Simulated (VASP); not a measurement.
These are LDA (Ceperley-Alder, Perdew-Zunger), VASP's LDA PAW potentials (set 64) (plane waves; VASP 6.6.1) values and carry that method's errors.

The input files of a VASP run:

### INCAR
```
SYSTEM = NiSi2
PREC = Accurate; ENCUT = 400; LREAL = .FALSE.
LASPH = .TRUE.; ICHARG = 11
EDIFF = 1E-7; NELM = 100; ALGO = Normal
LMAXMIX = 4
ISMEAR = 0; SIGMA = 0.05
LWAVE = .FALSE.; LCHARG = .FALSE.; LORBIT = 11
```

POSCAR:
```
NiSi2
5.3576460
  0.0000000000   0.5000000089   0.5000000089
  0.5000000089   0.0000000000   0.5000000089
  0.5000000089   0.5000000089   0.0000000000
Si Ni
2 1
Direct
  0.2500000000   0.2500000000   0.2500000000
  0.7500000000   0.7500000000   0.7500000000
  0.0000000000   0.0000000000   0.0000000000
```

File KPOINTS:
```
k-points along high-symmetry lines
15
Line-mode
Reciprocal
  0.000000   0.000000   0.000000 ! GAMMA
  0.500000   0.000000   0.500000 ! X

  0.500000   0.000000   0.500000 ! X
  0.625000   0.250000   0.625000 ! U

  0.375000   0.375000   0.750000 ! K
  0.000000   0.000000   0.000000 ! GAMMA

  0.000000   0.000000   0.000000 ! GAMMA
  0.500000   0.500000   0.500000 ! L

  0.500000   0.500000   0.500000 ! L
  0.500000   0.250000   0.750000 ! W

  0.500000   0.250000   0.750000 ! W
  0.500000   0.000000   0.500000 ! X
```

POTCAR, in this order: Si Ni (LDA.64 set). Program: vasp_std. Read from the step before: CHGCAR.

What VASP printed:

**OSZICAR**
```
       N       E                     dE             d eps       ncg     rms          rms(c)
DAV:   1     0.599976497123E+02    0.59998E+02   -0.68347E+03  2372   0.117E+03
DAV:   2    -0.158061511387E+02   -0.75804E+02   -0.71387E+02  2475   0.230E+02
DAV:   3    -0.188041486313E+02   -0.29980E+01   -0.29232E+01  3042   0.515E+01
DAV:   4    -0.188547726761E+02   -0.50624E-01   -0.50548E-01  2880   0.632E+00
DAV:   5    -0.188562157358E+02   -0.14431E-02   -0.14429E-02  3053   0.107E+00
DAV:   6    -0.188562748426E+02   -0.59107E-04   -0.59106E-04  3350   0.196E-01
DAV:   7    -0.188562761838E+02   -0.13412E-05   -0.13416E-05  3059   0.226E-02
DAV:   8    -0.188562762504E+02   -0.66632E-07   -0.66211E-07  2499   0.410E-03
   1 F= -.18856276E+02 E0= -.18855272E+02  d E =-.200808E-02
```

File OUTCAR:
```
 val. band max:       10.8622311585   @ k =   0.1071   0.0000   0.1071

 cond. band min:      10.8837746199   @ k =   0.2143   0.2143   0.2143



 k-point     1 :       0.0000    0.0000    0.0000
  band No.  band energies     occupation
      1      -3.3045      2.00000
      2       5.3437      2.00000
      3       5.3437      2.00000
      4       5.3437      2.00000
      5       7.0670      2.00000
      6       7.0670      2.00000
      7      10.5914      2.00000
      8      12.4975      0.00000
      9      12.4975      0.00000
     10      12.4975      0.00000
     11      13.0025      0.00000
     12      13.0025      0.00000
     13      13.0025      0.00000

 k-point     2 :       0.0357    0.0000    0.0357
  band No.  band energies     occupation
      1      -3.2788      2.00000
      2       5.3061      2.00000
      3       5.3465      2.00000
      4       5.3465      2.00000
      5       7.0515      2.00000
      6       7.0721      2.00000
      7      10.5740      2.00000
      8      12.0442      0.00000
      9      12.0442      0.00000
     10      12.5933      0.00000
     11      12.8992      0.00000
     12      13.4906      0.00000
     13      13.4906      0.00000

 k-point     3 :       0.0714    0.0000    0.0714
  band No.  band energies     occupation
      1      -3.2017      2.00000
      2       5.1985      2.00000
      3       5.3550      2.00000
      4       5.3550      2.00000
      5       7.0042      2.00000
      6       7.0871      2.00000
      7      10.5318      2.00000
      8      11.4424      0.00000
      9      11.4424      0.00000
     10      12.5812      0.00000
     11      12.8654      0.00000
     12      14.1937      0.00000
     13      14.1938      0.00000

 k-point     4 :       0.1071    0.0000    0.1071
  band No.  band energies     occupation
      1      -3.0735      2.00000
      2       5.0342      2.00000
      3       5.3698      2.00000
      4       5.3698      2.00000
...
```

The density is held fixed in this step, so its total energy and stress have no physical meaning.

The compound is NiSi2 in the fluorite structure. It was relaxed first. The run is not spin-polarised, so no magnetic state was tried. The result is a metal: the "val. band max" and "cond. band min" that VASP prints are only the highest filled and lowest empty levels among the k-points of the path, not the edges of a gap. The occupations also rest on a Fermi level found from these path points alone, not from a regular mesh.
